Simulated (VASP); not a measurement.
# Ga2SnO (P-6m2) in VASP: relaxation of cell and atoms with PBE

Aim: the relaxation of cell and atoms of Ga2SnO with PBE.

Everything below comes from runs of VASP 6.6.1. Logs are shortened: lines on timing, memory, paths and dates and some standing lists are left out, and cuts for length are marked.

## (1) The structure

The structure is hexagonal, space group P-6m2 (No. 187). The conventional cell has a = 3.144 Å, b = 3.144 Å, c = 8.235 Å, α = 90.00°, β = 90.00°, γ = 120.00°. Around Ga (site symmetry 3m) lie 3 O at 2.34 Å and 1 Sn at 2.64 Å. Sn (site symmetry -6m2) is surrounded by 2 Ga at 2.64 Å. O (site symmetry -6m2) has 6 Ga at 2.34 Å as nearest neighbours.

The cell was built by a generator and needn't be a form met in nature.

## (2) Relaxation of cell and atoms, PBE

Contents of INCAR:

```
SYSTEM = Ga2SnO
PREC = Normal ; ENCUT = 520
EDIFF = 1E-4 ; ISMEAR = 0
SIGMA = 0.15 ; LREAL = .FALSE.
LASPH = .TRUE. ; NELM = 60
ALGO = Fast ; ISIF = 3
LWAVE = .FALSE. ; LCHARG = .FALSE.
GGA = PE ; IBRION = 2
NSW = 24 ; EDIFFG = -0.08
```

Contents of KPOINTS:

```
Automatic mesh
0
G
  6 6 2
  0 0 0
```

Contents of POSCAR:

```
Ga2SnO
1.0
    3.1440678300      0.0000000000      0.0000000000
   -1.5720339200      2.7228426100      0.0000000000
    0.0000000000      0.0000000000      8.2353791900
Ga Sn O
2 1 1
Direct
    0.0000000000      0.0000000000      0.6789465000
    0.0000000000      0.0000000000      0.3210535000
    0.0000000000      0.0000000000      0.0000000000
    0.3333333300      0.6666666700      0.5000000000
```

Potentials or basis: VASP PAW PBE potentials, release 64 (Ga_d, Sn_d, O).

Launch:

```
$ cat potpaw_PBE.64/Ga_d/POTCAR potpaw_PBE.64/Sn_d/POTCAR potpaw_PBE.64/O/POTCAR > POTCAR
$ mpirun -np 1 vasp_std > vasp.out
```

OUTCAR:

```text
SYSTEM = Ga2SnO
   PREC = Normal
   ENCUT = 520
   EDIFF = 1E-4
   ISMEAR = 0
   LREAL = .FALSE.
   LASPH = .TRUE.
   NELM = 60
   ISIF = 3
   GGA = PE
   IBRION = 2
   NSW = 24
   EDIFFG = -0.08

 ion  position               nearest neighbor table
   1  0.000  0.000  0.679-   4 2.34   4 2.34   4 2.34   3 2.64
   2  0.000  0.000  0.321-   4 2.34   4 2.34   4 2.34   3 2.64
   3  0.000  0.000  0.000-   1 2.64   2 2.64
   4  0.333  0.667  0.500-   1 2.34   2 2.34   1 2.34   2 2.34   1 2.34   2 2.34

  LATTYP: Found a hexagonal cell.
 ALAT       =     3.1440678300
 C/A-ratio  =     2.6193389059

  Lattice vectors:

 A1 = (   3.1440678300,   0.0000000000,   0.0000000000)
 A2 = (  -1.5720339200,   2.7228426100,   0.0000000000)
 A3 = (   0.0000000000,   0.0000000000,   8.2353791900)

Analysis of symmetry for initial positions (statically):
=====================================================================
 Subroutine PRICEL returns:
 Original cell was already a primitive cell.

 Routine SETGRP: Setting up the symmetry group for a
 hexagonal supercell.

 Subroutine GETGRP returns: Found 12 space group operations
 (whereof 12 operations were pure point group operations)
 out of a pool of 24 trial point group operations.

The static configuration has the point symmetry D_3h.

Analysis of symmetry for dynamics (positions and initial velocities):
=====================================================================
 Subroutine PRICEL returns:
 Original cell was already a primitive cell.

 Routine SETGRP: Setting up the symmetry group for a
 hexagonal supercell.

 Subroutine GETGRP returns: Found 12 space group operations
 (whereof 12 operations were pure point group operations)
 out of a pool of 24 trial point group operations.

The dynamic configuration has the point symmetry D_3h.

 Subroutine INISYM returns: Found 12 space group operations
 (whereof 12 operations are pure point group operations),
 and found     1 'primitive' translations

----------------------------------------------------------------------------------------

                                     Primitive cell

  volume of cell :      70.5014

  direct lattice vectors                    reciprocal lattice vectors
     3.144067830  0.000000000  0.000000000     0.318059296  0.183631621  0.000000000
    -1.572033920  2.722842610  0.000000000     0.000000000  0.367263240  0.000000000
     0.000000000  0.000000000  8.235379190     0.000000000  0.000000000  0.121427317

  length of vectors
     3.144067830  3.144067831  8.235379190     0.367263240  0.367263240  0.121427317

  position of ions in fractional coordinates (direct lattice)
     0.000000000  0.000000000  0.678946500
     0.000000000  0.000000000  0.321053500
     0.000000000  0.000000000  0.000000000
     0.333333330  0.666666670  0.500000000

  ion indices of the primitive-cell ions
   primitive index   ion index
                 1           1
                 2           2
                 3           3
                 4           4

----------------------------------------------------------------------------------------

 KPOINTS: Automatic mesh

Automatic generation of k-mesh.
 Grid dimensions read from file:
 generate k-points for:    6    6    2

 Generating k-lattice:

  Cartesian coordinates                     Fractional coordinates (reciprocal lattice)
     0.053009883  0.030605270  0.000000000     0.166666667  0.000000000  0.000000000
     0.000000000  0.061210540  0.000000000     0.000000000  0.166666667  0.000000000
     0.000000000  0.000000000  0.060713659     0.000000000  0.000000000  0.500000000

  Length of vectors
     0.061210540  0.061210540  0.060713659

  Shift w.r.t. Gamma in fractional coordinates (k-lattice)
     0.000000000  0.000000000  0.000000000

 Subroutine IBZKPT returns following result:
 ===========================================

 Found     14 irreducible k-points:

 Following reciprocal coordinates:
            Coordinates               Weight
  0.000000  0.000000  0.000000      1.000000
  0.166667  0.000000  0.000000      6.000000
  0.333333 -0.000000  0.000000      6.000000
  0.500000 -0.000000  0.000000      3.000000
  0.166667  0.166667  0.000000      6.000000
  0.333333  0.166667  0.000000     12.000000
  0.333333  0.333333  0.000000      2.000000
  0.000000  0.000000  0.500000      1.000000
  0.166667  0.000000  0.500000      6.000000
  0.333333 -0.000000  0.500000      6.000000
  0.500000 -0.000000  0.500000      3.000000
  0.166667  0.166667  0.500000      6.000000
  0.333333  0.166667  0.500000     12.000000
  0.333333  0.333333  0.500000      2.000000
   k-points           NKPTS =     14   k-points in BZ     NKDIM =     14   number of bands    NBANDS=     27
   number of dos      NEDOS =    301   number of ions     NIONS =      4
   total plane-waves  NPLWV =  15552
   dimension x,y,z NGX =    18 NGY =   18 NGZ =   48
   dimension x,y,z NGXF=    36 NGYF=   36 NGZF=   96
   ions per type =               2   1   1
   NGX,Y,Z   is equivalent  to a cutoff of   9.52,  9.52,  9.69 a.u.
   NGXF,Y,Z  is equivalent  to a cutoff of  19.04, 19.04, 19.38 a.u.
 SYSTEM =  Ga2SnO
   PREC   = normal    normal or accurate (medium, high low for compatibility)
   ISTART =      0    job   : 0-new  1-cont  2-samecut
   ICHARG =      2    charge: 1-file 2-atom 10-const
   ISPIN  =      1    spin polarized calculation?
   LNONCOLLINEAR =      F non collinear calculations
   LSORBIT =      F    spin-orbit coupling
   LASPH  =      T    aspherical Exc in radial PAW
   ENCUT  =  520.0 eV  38.22 Ry    6.18 a.u.   5.85  5.85 15.31*2*pi/ulx,y,z
   NELM   =     60;   NELMIN=  2; NELMDL= -5     # of ELM steps
   EDIFF  = 0.1E-03   stopping-criterion for ELM
   LREAL  =      F    real-space projection
   EDIFFG = -.8E-01   stopping-criterion for IOM
   NSW    =     24    number of steps for IOM
   IBRION =      2    ionic relax: 0-MD 1-quasi-New 2-CG
   NFREE  =      1    steps in history (QN), initial steepest desc. (CG)
   ISIF   =      3    stress and relaxation
   ISYM   =      2    0-nonsym 1-usesym 2-fastsym
   POTIM  = 0.5000    time-step for ionic-motion
   TEBEG  =    0.0;   TEEND  =   0.0 temperature during run
   PSTRESS=    0.0 pullay stress
   NELECT =      46.0000    total number of electrons
   NUPDOWN=      -1.0000    fix difference up-down
   EMIN   =  10.00;   EMAX   =-10.00  energy-range for DOS
   EFERMI =   0.00;   METHOD = LEGACY
   ISMEAR =     0;   SIGMA  =   0.15  broadening in eV -4-tet -1-fermi 0-gaus
   EFERMI_NEDOS =   21; number of points for ismear=-14 and -15
   IALGO  =     68    algorithm
   IMIX   =      4    mixing-type and parameters
     AMIX     =   0.40;   BMIX     =  1.00
     AMIX_MAG =   1.60;   BMIX_MAG =  1.00
  volume/ion in A,a.u.               =      17.63       118.94
  Fermi-wavevector in a.u.,A,eV,Ry     =   1.419912  2.683245 27.431387  2.016150
  Thomas-Fermi vector in A             =   2.540883
   LORBIT       =      0    0 simple, 1 ext, 2 COOP (PROOUT), +10 PAW based schemes
   GGA     = PE    functional components
   LHFCALC =     F    Hartree Fock is set to
   AEXX    =    0.0000 exact exchange contribution
   IVDW    =     0    specifies the selected vdW correction
   LEPSILON=     F    determine dielectric tensor
   LRPA    =     F    only Hartree local field effects (RPA)
 conjugate gradient relaxation of ions
 non-spin polarized calculation
 RMM-DIIS sequential band-by-band and
 Gauss-broadening in eV      SIGMA  =   0.15
  energy-cutoff  :      520.00
  volume of cell :       70.50
 maximum number of plane-waves:      1920
   NGX = 11   NGY = 11   NGZ = 31

--------------------------------------- Ionic step        1  -------------------------------------------

 number of electron      45.9999959 magnetization

 Free energy of the ion-electron system (eV)
  ---------------------------------------------------
  ext. energy  EPLUGINS =         0.00000000
  ---------------------------------------------------
  free energy    TOTEN  =       -15.86169883 eV

  energy without entropy =      -15.84698162  energy(sigma->0) =      -15.85434023

------------------------ aborting loop because EDIFF is reached ----------------------------------------

  FORCE on cell =-STRESS in cart. coord.  units (eV):
  Direction    XX          YY          ZZ          XY          YZ          ZX
  --------------------------------------------------------------------------------------
  -------------------------------------------------------------------------------------
  Total       -0.9257463     -0.9257463      6.6659089      0.0000000      0.0000000     -0.0000000
  in kB      -21.0380032    -21.0380031    151.4857952      0.0000000      0.0000000     -0.0000000
  external PRESSURE =      36.4699296 kB  Pullay stress =       0.0000000 kB
[... 95 lines left out ...]
  FREE ENERGIE OF THE ION-ELECTRON SYSTEM (eV)
  ---------------------------------------------------
  free  energy   TOTEN  =       -16.2510889781 eV

  energy  without entropy=      -16.2349823666  energy(sigma->0) =      -16.24303567

[... ionic steps 4 to 8 ...]

--------------------------------------- Ionic step        9  -------------------------------------------

 number of electron      45.9999849 magnetization

------------------------ aborting loop because EDIFF is reached ----------------------------------------

  FORCE on cell =-STRESS in cart. coord.  units (eV):
  Direction    XX          YY          ZZ          XY          YZ          ZX
  --------------------------------------------------------------------------------------
  -------------------------------------------------------------------------------------
  Total        0.4747145      0.4747145      0.1014338     -0.0000000     -0.0000000     -0.0000000
  in kB       10.2749437     10.2749437      2.1954811     -0.0000000     -0.0000000     -0.0000000
  external PRESSURE =       7.5817895 kB  Pullay stress =       0.0000000 kB
[... 61 lines left out ...]
  energy  without entropy=      -16.2569527974  energy(sigma->0) =      -16.26543509

--------------------------------------- Ionic step       11  -------------------------------------------

 number of electron      45.9999847 magnetization

 Free energy of the ion-electron system (eV)
  ---------------------------------------------------
  ext. energy  EPLUGINS =         0.00000000
  ---------------------------------------------------
  free energy    TOTEN  =       -16.28076957 eV

  energy without entropy =      -16.26325199  energy(sigma->0) =      -16.27201078

 E-fermi :   6.5629     XC(G=0): -10.5782

 val. band max:        6.5364673164   @ k =   0.3333   0.3333   0.0000
 cond. band min:       6.6796371476   @ k =   0.3333  -0.0000   0.5000
 fundamental gap:      0.1431698311
 Fermi energy:         6.5628596332

 k-point     1 :       0.0000    0.0000    0.0000
  band No.  band energies     occupation
      1     -15.5002      2.00000
      2     -15.4268      2.00000
      3     -15.4268      2.00000
      4     -15.2703      2.00000
      5     -15.2703      2.00000
      6     -13.3313      2.00000
[... 440 lines left out ...]
  FREE ENERGIE OF THE ION-ELECTRON SYSTEM (eV)
  ---------------------------------------------------
  free  energy   TOTEN  =       -16.2807695650 eV

  energy  without entropy=      -16.2632519863  energy(sigma->0) =      -16.27201078

 reached required accuracy - stopping structural energy minimisation
```

It took 61 s on 1 thread of Intel Xeon Platinum 8488C (Sapphire Rapids), shared host; peak memory 0.16 GiB.

What came out:

```
Free energy                            : -16.2808 eV
Relaxed volume                         : 18.73 Å³/atom
Relaxed cell                           : a = 3.113 Å, b = 3.113 Å, c = 8.926 Å, α = 90.00°, β = 90.00°, γ = 120.00°
Space group after relaxing (to 0.05 Å) : P-6m2 (No. 187)
Energy gained by relaxing              : 104.8 meV/atom
Ionic steps                            : 11
Pressure after relaxing                : 0.1 GPa
Largest force after relaxing           : 0.034 eV/Å
Band gap on the k mesh                 : none (metal or under the smearing width)
```

Forces in eV/Å, atoms in the order of the input:
```
Ga   0.000  0.000  0.034
Ga   0.000  0.000 -0.034
Sn   0.000  0.000  0.000
O    0.000  0.000  0.000
```

Stress tensor (GPa, compression positive):
```
0.02 0.00 0.00
0.00 0.02 0.00
0.00 0.00 0.19
```

Step by step:
| step | energy change (eV) | largest force (eV/Å) | pressure (GPa) | volume (Å³) |
| --- | --- | --- | --- | --- |
| 1 | 0.0000 | 1.7367 | 3.65 | 70.50 |
| 2 | -0.3827 | 0.6039 | -0.52 | 74.48 |
| 3 | -0.3894 | 0.5245 | -0.78 | 75.35 |
| 4 | -0.3894 | 0.6108 | -0.34 | 75.08 |
| 5 | -0.3896 | 0.5248 | -1.33 | 75.19 |
| 6 | -0.4117 | 0.0221 | 1.02 | 73.88 |
| 7 | -0.4123 | 0.1356 | 0.25 | 74.06 |
| 8 | -0.4121 | 0.0239 | 1.81 | 73.96 |
| 9 | -0.4123 | 0.1224 | 0.76 | 74.02 |
| 10 | -0.4122 | 0.0380 | 0.93 | 74.00 |
| 11 | -0.4191 | 0.0335 | 0.07 | 74.91 |

Final structure:
```cif
data_structure
_symmetry_space_group_name_H-M 'P 1'
_symmetry_Int_Tables_number 1
_cell_length_a 3.1129
_cell_length_b 3.1129
_cell_length_c 8.9261
_cell_angle_alpha 90.000
_cell_angle_beta 90.000
_cell_angle_gamma 120.000
_cell_volume 74.91
loop_
_atom_site_label
_atom_site_type_symbol
_atom_site_fract_x
_atom_site_fract_y
_atom_site_fract_z
_atom_site_occupancy
Ga1 Ga 0.00000 0.00000 0.66252 1
Ga2 Ga 0.00000 0.00000 0.33748 1
Sn1 Sn 0.00000 0.00000 0.00000 1
O1 O 0.33333 0.66667 0.50000 1
```

Levels at points of the mesh, in eV from the Fermi level:
```tsv
k point	band 21	band 22	band 23	band 24	band 25	band 26
(0.00, 0.00, 0.00)	-3.55	-3.55	0.20	0.59	7.63	8.13
(0.50, 0.00, 0.00)	-4.26	-3.88	-1.53	-0.22	-0.12	1.93
(0.00, 0.00, 0.50)	-3.55	-2.61	-2.59	3.02	4.92	8.43
(0.50, 0.00, 0.50)	-4.26	-2.98	-2.62	-1.25	1.08	2.09
```

Caveat: the k mesh is coarse (spacing up to 0.38 Å⁻¹), so the values aren't converged; the relaxation stopped at a loose force limit of 0.08 eV/Å, so its end isn't a converged minimum.
